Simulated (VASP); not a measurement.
These are PBE GGA, VASP's PBE PAW potentials (set 64) (plane waves; VASP) values and carry that method's errors.

A VASP calculation is set up with these files.

### INCAR
```
EDIFF  =  1E-6
LWAVE  =  F
GGA  =  PE   ! PBE
NELM  =  100
ALGO  =  Fast   ! Davidson, then RMM-DIIS
ISIF  =  2
LASPH  =  T   ! aspherical one-centre terms
SIGMA  =  0.1   ! width (eV)
PREC  =  Accurate
ENCUT  =  400   ! plane-wave cut-off (eV)
ISMEAR  =  1   ! Methfessel-Paxton
SYSTEM  =  Nb
LMAXMIX  =  4   ! l cut-off of mixed one-centre charges
LREAL  =  F
LCHARG  =  F
```

File POSCAR:
```
Nb
2.8387970
 -0.5813053910   0.5772438114   0.5734753137
  0.5813053910  -0.5772438114   0.5734753137
  0.5813053910   0.5772438114  -0.5734753137
Nb
1
direct
  0.0000000000   0.0000000000   0.0000000000
```

### KPOINTS
```
Automatic mesh
0
Gamma
14 14 14
0 0 0
```

POTCAR, in this order: Nb_sv (PBE.64 set). Program: vasp_std.

What VASP printed:

File OSZICAR:
```
       N       E                     dE             d eps       ncg     rms          rms(c)
DAV:   1     0.937105193418E+02    0.93711E+02   -0.65968E+03  8648   0.107E+03
DAV:   2    -0.654111546174E+01   -0.10025E+03   -0.97934E+02  9520   0.382E+02
DAV:   3    -0.104098305267E+02   -0.38687E+01   -0.36897E+01 12294   0.628E+01
DAV:   4    -0.105973652204E+02   -0.18753E+00   -0.18587E+00 11646   0.127E+01
DAV:   5    -0.106054068692E+02   -0.80416E-02   -0.80353E-02 13056   0.203E+00    0.764E+00
RMM:   6    -0.102203273624E+02    0.38508E+00   -0.51232E-01  9033   0.978E+00    0.269E+00
RMM:   7    -0.101931915098E+02    0.27136E-01   -0.83131E-01 11726   0.795E+00    0.104E+00
RMM:   8    -0.101952514089E+02   -0.20599E-02   -0.67857E-02 10909   0.335E+00    0.559E-01
RMM:   9    -0.101984343464E+02   -0.31829E-02   -0.26724E-02 13112   0.175E+00    0.991E-02
RMM:  10    -0.101991335755E+02   -0.69923E-03   -0.74099E-03 13910   0.742E-01    0.882E-02
RMM:  11    -0.101995987346E+02   -0.46516E-03   -0.36227E-03 15012   0.416E-01    0.199E-01
RMM:  12    -0.101995362772E+02    0.62457E-04   -0.10928E-03 14505   0.310E-01    0.995E-02
RMM:  13    -0.101996012102E+02   -0.64933E-04   -0.74060E-04 15048   0.172E-01    0.851E-02
RMM:  14    -0.101996330130E+02   -0.31803E-04   -0.28541E-04 14436   0.119E-01    0.914E-02
RMM:  15    -0.101996609493E+02   -0.27936E-04   -0.21742E-04 12893   0.880E-02    0.110E-01
RMM:  16    -0.101996483451E+02    0.12604E-04   -0.10689E-04 13457   0.117E-01    0.511E-02
RMM:  17    -0.101996489771E+02   -0.63203E-06   -0.75627E-05 13729   0.975E-02    0.165E-02
RMM:  18    -0.101996521420E+02   -0.31649E-05   -0.32248E-05 12351   0.590E-02    0.619E-03
RMM:  19    -0.101996544280E+02   -0.22860E-05   -0.18114E-05 10008   0.383E-02    0.112E-02
RMM:  20    -0.101996557840E+02   -0.13560E-05   -0.10505E-05  9253   0.288E-02    0.108E-02
RMM:  21    -0.101996567320E+02   -0.94805E-06   -0.69345E-06  8762   0.228E-02
   1 F= -.10199657E+02 E0= -.10199684E+02  d E =0.827010E-04
```

### OUTCAR
```
------------------------ aborting loop because EDIFF is reached ----------------------------------------
  FORCE on cell =-STRESS in cart. coord.  units (eV):
  Direction    XX          YY          ZZ          XY          YZ          ZX
  --------------------------------------------------------------------------------------
  Total        0.4010719      0.4865497      0.5811935      0.0000000     -0.0000000      0.0000000
  in kB       36.4914816     44.2686657     52.8798211      0.0000000     -0.0000000      0.0000000
  external PRESSURE =      44.5466561 kB  Pullay stress =       0.0000000 kB
  volume of cell :       17.61
      direct lattice vectors                 reciprocal lattice vectors
    -1.650208000  1.638678000  1.627980000     0.000000000  0.305124008  0.307129080
     1.650208000 -1.638678000  1.627980000     0.302992108  0.000000000  0.307129080
     1.650208000  1.638678000 -1.627980000     0.302992108  0.305124008  0.000000000
 POSITION                                       TOTAL-FORCE (eV/Angst)
 -----------------------------------------------------------------------------------
      0.00000      0.00000      0.00000         0.000000     -0.000000      0.000000
 -----------------------------------------------------------------------------------
    total drift:                                0.000000     -0.000000     -0.000000
  FREE ENERGIE OF THE ION-ELECTRON SYSTEM (eV)
  ---------------------------------------------------
  free  energy   TOTEN  =       -10.1996567320 eV

  energy  without entropy=      -10.1997394331  energy(sigma->0) =      -10.19968430
```
(Selected blocks of OUTCAR.)

File OUTCAR:
```
 val. band max:       11.5173519395   @ k =   0.3571  -0.2143   0.1429

 cond. band min:      11.5243954940   @ k =  -0.1429   0.0714  -0.0000


 Fermi energy:        11.5204421979

 k-point     1 :       0.0000    0.0000    0.0000
  band No.  band energies     occupation
      1     -42.8328      2.00000
      2     -18.0856      2.00000
      3     -18.0854      2.00000
      4     -18.0847      2.00000
      5       5.5351      2.00000
      6      11.7861     -0.00112
      7      11.8622     -0.00001
      8      11.9414     -0.00000
      9      14.7548      0.00000
     10      14.9379      0.00000

 k-point     2 :       0.0714   -0.0000    0.0000
  band No.  band energies     occupation
      1     -42.8197      2.00000
      2     -18.1629      2.00000
      3     -18.1095      2.00000
      4     -18.0861      2.00000
      5       5.7525      2.00000
      6      11.6831     -0.04370
      7      11.9026     -0.00000
      8      12.0364     -0.00000
      9      14.6981      0.00000
     10      14.7955      0.00000

 k-point     3 :       0.1429   -0.0000    0.0000
  band No.  band energies     occupation
      1     -42.7829      2.00000
      2     -18.3776      2.00000
      3     -18.1760      2.00000
      4     -18.0893      2.00000
      5       6.3523      2.00000
      6      11.3261      2.01908
      7      11.7318     -0.01087
      8      12.6464     -0.00000
      9      14.3840      0.00000
     10      14.8065      0.00000

 k-point     4 :       0.2143    0.0000    0.0000
  band No.  band energies     occupation
      1     -42.7291      2.00000
      2     -18.6781      2.00000
      3     -18.2710      2.00000
      4     -18.0938      2.00000
      5       7.1507      2.00000
      6      10.8593      2.00000
      7      11.4664      1.78251
      8      13.6226      0.00000
      9      14.3223      0.00000
     10      14.8993      0.00000

 k-point     5 :       0.2857    0.0000    0.0000
...
```

The compound is Nb in the bcc structure. The cell was not relaxed at this level, and it is slightly strained from cubic to body-centred orthorhombic (Immm). The run is one of a series of settings (ALGO = Fast against the base run), some of them coarse on purpose.
